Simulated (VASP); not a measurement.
Level of theory: LDA (Ceperley-Alder, Perdew-Zunger), VASP's LDA PAW potentials (set 64) (plane waves; VASP).

The input files of a VASP run:

INCAR:
```
SYSTEM = Nb3Sn
PREC = Accurate; ENCUT = 500; LREAL = .False.
LASPH = .True.
EDIFF = 1E-6; NELM = 100; ALGO = Normal
LMAXMIX = 4
ISMEAR = 1; SIGMA = 0.1
IBRION = 2; NSW = 40; ISIF = 3
EDIFFG = -0.02; PSTRESS = 200
LWAVE = .False.; LCHARG = .False.
```

**POSCAR**
```
Nb3Sn
1
    5.0670652238    -0.0000000000     0.0000000000
   -0.0000000000     5.0670652238    -0.0000000000
    0.0000000000    -0.0000000000     5.0670652238
Nb Sn
6 2
Direct
  0.2500000000   0.0000000000   0.5000000000
  0.5000000000   0.2500000000   1.0000000000
  0.5000000000   0.7500000000   0.0000000000
  0.7500000000   0.0000000000   0.5000000000
  0.0000000000   0.5000000000   0.7500000000
  0.0000000000   0.5000000000   0.2500000000
  0.5000000000   0.5000000000   0.5000000000
  0.0000000000   1.0000000000   0.0000000000
```

**KPOINTS**
```
K-points
0
gamma
6 6 6
0 0 0
```

POTCAR, in this order: Nb_sv Sn_d (LDA.64 set). Program: vasp_std.

Unless said otherwise, spin-orbit coupling is left out, though it shifts the bands of the heavy elements here.

Estimate the energy per atom (σ→0) and band gap (on the k-mesh).

```yaml
energy per atom (σ→0): -9.691 eV/atom
band gap (on the k-mesh): none (metal, semimetal or under 0.01 eV)
```

**OSZICAR**
```
...
DAV:   7    -0.775241292242E+02    0.26151E+00   -0.17643E+00  4032   0.751E+00    0.259E+00
DAV:   8    -0.775255929756E+02   -0.14638E-02   -0.23129E-01  4304   0.245E+00    0.624E-01
DAV:   9    -0.775273812955E+02   -0.17883E-02   -0.29418E-02  4240   0.101E+00    0.311E-01
DAV:  10    -0.775275043175E+02   -0.12302E-03   -0.42352E-03  3744   0.316E-01    0.469E-02
DAV:  11    -0.775274472658E+02    0.57052E-04   -0.53880E-04  3792   0.149E-01    0.218E-02
DAV:  12    -0.775274485449E+02   -0.12791E-05   -0.48862E-05  4400   0.386E-02    0.549E-03
DAV:  13    -0.775274479637E+02    0.58126E-06   -0.52283E-06  2584   0.141E-02
   1 F= -.61287341E+02 E0= -.61287253E+02  d E =-.612873E+02
```

The compound is Nb3Sn in the A15 structure. It was relaxed first under an external pressure of 20 GPa. F and E0 in the last line of the OSZICAR include the pressure–volume term, so they are enthalpies; the energy per atom leaves it out.
